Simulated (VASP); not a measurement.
Method: PBEsol GGA, VASP's PBE PAW potentials (set 64) (plane waves; VASP 6.6.1).

VASP ran on this input.

### INCAR
```
ALGO=Normal   # blocked Davidson
LREAL=.FALSE.   # projection in real space or not
ICHARG=11   # fixed density
LWAVE=.FALSE.
GGA=PS
LASPH=.TRUE.
SYSTEM=CoAl
SIGMA=0.05
LCHARG=.FALSE.
LORBIT=11
NELM=100   # most electronic steps
EDIFF=1E-7   # SCF stop (eV)
LMAXMIX=4   # l cut-off of mixed one-centre charges
PREC=Accurate
ENCUT=520   # plane-wave cut-off (eV)
ISMEAR=0
```

**POSCAR**
```
CoAl
1
    2.8230289982     0.0000000000     0.0000000000
    0.0000000000     2.8230289982     0.0000000000
    0.0000000000     0.0000000000     2.8230289982
Al Co
1 1
Direct
  0.5000000000   0.5000000000   0.5000000000
  0.0000000000   0.0000000000   0.0000000000
```

### KPOINTS
```
k-points along high-symmetry lines
15
Line-mode
Reciprocal
  0.000000   0.000000   0.000000 ! GAMMA
  0.000000   0.500000   0.000000 ! X

  0.000000   0.500000   0.000000 ! X
  0.500000   0.500000   0.000000 ! M

  0.500000   0.500000   0.000000 ! M
  0.000000   0.000000   0.000000 ! GAMMA

  0.000000   0.000000   0.000000 ! GAMMA
  0.500000   0.500000   0.500000 ! R

  0.500000   0.500000   0.500000 ! R
  0.000000   0.500000   0.000000 ! X

  0.500000   0.500000   0.500000 ! R
  0.500000   0.500000   0.000000 ! M
```

POTCAR, in this order: Al Co (PBE.64 set). Program: vasp_std. Read from the step before: CHGCAR.

What VASP printed:

### OUTCAR
```
 ion  position               nearest neighbor table
   1  0.500  0.500  0.500-   2 2.44   2 2.44   2 2.44   2 2.44   2 2.44   2 2.44   2 2.44   2 2.44
  LATTYP: Found a simple cubic cell.
 ALAT       =     2.8230289982
 Subroutine PRICEL returns:
 Original cell was already a primitive cell.
 Subroutine GETGRP returns: Found 48 space group operations
The static configuration has the point symmetry O_h .
The dynamic configuration has the point symmetry O_h .
 Subroutine INISYM returns: Found 48 space group operations
   k-points           NKPTS =     90   k-points in BZ     NKDIM =     90   number of bands    NBANDS=     10
   number of dos      NEDOS =    301   number of ions     NIONS =      2
   total plane-waves  NPLWV =  13824
   dimension x,y,z NGX =    24 NGY =   24 NGZ =   24
   dimension x,y,z NGXF=    48 NGYF=   48 NGZF=   48
   ions per type =               1   1
   PREC   = accura    normal or accurate (medium, high low for compatibility)
   ISTART =      0    job   : 0-new  1-cont  2-samecut
   ICHARG =     11    charge: 1-file 2-atom 10-const
   ISPIN  =      1    spin polarized calculation?
   LNONCOLLINEAR =      F non collinear calculations
   LSORBIT =      F    spin-orbit coupling
   INIWAV =      1    electr: 0-lowe 1-rand  2-diag
   ENCUT  =  520.0 eV  38.22 Ry    6.18 a.u.   5.25  5.25  5.25*2*pi/ulx,y,z
   NELM   =    100;   NELMIN=  2; NELMDL= -5     # of ELM steps
   EDIFF  = 0.1E-06   stopping-criterion for ELM
   LREAL  =      F    real-space projection
   NLSPLINE    = F    spline interpolate recip. space projectors
   LMAXMIX     =    4 max onsite mixed and CHGCAR
   VOSKOWN=      0    Vosko Wilk Nusair interpolation
   EDIFFG = 0.1E-05   stopping-criterion for IOM
   NSW    =      0    number of steps for IOM
   NBLOCK =      1;   KBLOCK =      1    inner block; outer block
   IBRION =     -1    ionic relax: 0-MD 1-quasi-New 2-CG
   NFREE  =      0    steps in history (QN), initial steepest desc. (CG)
   ISIF   =      2    stress and relaxation
   ISYM   =      2    0-nonsym 1-usesym 2-fastsym
   TEIN   =    0.0    initial temperature
   TEBEG  =    0.0;   TEEND  =   0.0 temperature during run
   SMASS  =  -3.00    Nose mass-parameter (am)
...
```

### OSZICAR
```
       N       E                     dE             d eps       ncg     rms          rms(c)
DAV:   1     0.387334773831E+02    0.38733E+02   -0.55528E+03  1800   0.129E+03
DAV:   2    -0.108004693576E+02   -0.49534E+02   -0.46399E+02  1812   0.196E+02
DAV:   3    -0.119902305762E+02   -0.11898E+01   -0.11775E+01  2260   0.401E+01
DAV:   4    -0.120084783892E+02   -0.18248E-01   -0.18243E-01  2364   0.428E+00
DAV:   5    -0.120089342838E+02   -0.45589E-03   -0.45586E-03  2110   0.593E-01
DAV:   6    -0.120089610736E+02   -0.26790E-04   -0.26789E-04  2570   0.114E-01
DAV:   7    -0.120089613617E+02   -0.28816E-06   -0.28721E-06  1996   0.104E-02
DAV:   8    -0.120089613777E+02   -0.16007E-07   -0.16771E-07  1706   0.184E-03
   1 F= -.12008961E+02 E0= -.12008391E+02  d E =-.114114E-02
```

OUTCAR:
```
 val. band max:       10.9023357403   @ k =   0.2857   0.5000   0.0000

 cond. band min:      10.9366801313   @ k =   0.2500   0.5000   0.0000



 k-point     1 :       0.0000    0.0000    0.0000
  band No.  band energies     occupation
      1      -0.4300      2.00000
      2       7.7138      2.00000
      3       7.7138      2.00000
      4       9.9753      2.00000
      5       9.9753      2.00000
      6       9.9753      2.00000
      7      16.9393      0.00000
      8      16.9393      0.00000
      9      16.9393      0.00000
     10      19.7017      0.00000

 k-point     2 :       0.0000    0.0357    0.0000
  band No.  band energies     occupation
      1      -0.4053      2.00000
      2       7.7122      2.00000
      3       7.7209      2.00000
      4       9.9614      2.00000
      5       9.9614      2.00000
      6       9.9768      2.00000
      7      16.6511      0.00000
      8      16.9741      0.00000
      9      16.9741      0.00000
     10      19.6977      0.00000

 k-point     3 :       0.0000    0.0714    0.0000
  band No.  band energies     occupation
      1      -0.3312      2.00000
      2       7.7058      2.00000
      3       7.7417      2.00000
      4       9.9208      2.00000
      5       9.9208      2.00000
      6       9.9811      2.00000
      7      15.9994      0.00000
      8      17.0774      0.00000
      9      17.0774      0.00000
     10      19.6860      0.00000

 k-point     4 :       0.0000    0.1071    0.0000
  band No.  band energies     occupation
      1      -0.2082      2.00000
      2       7.6893      2.00000
      3       7.7756      2.00000
      4       9.8570      2.00000
      5       9.8570      2.00000
      6       9.9880      2.00000
      7      15.2276      0.00000
      8      17.2459      0.00000
      9      17.2459      0.00000
     10      19.6667      0.00000

 k-point     5 :       0.0000    0.1429    0.0000
  band No.  band energies     occupation
...
```

The density is held fixed in this step, so its total energy and stress have no physical meaning.

The compound is CoAl in the CsCl type structure. It was relaxed first. It is a metal: the "val. band max" and "cond. band min" above are only the sampled levels just below and above the Fermi level, at neighbouring k-points of the path, and the small difference between them is no band gap. The run is not spin-polarised, so no magnetic state was tried.
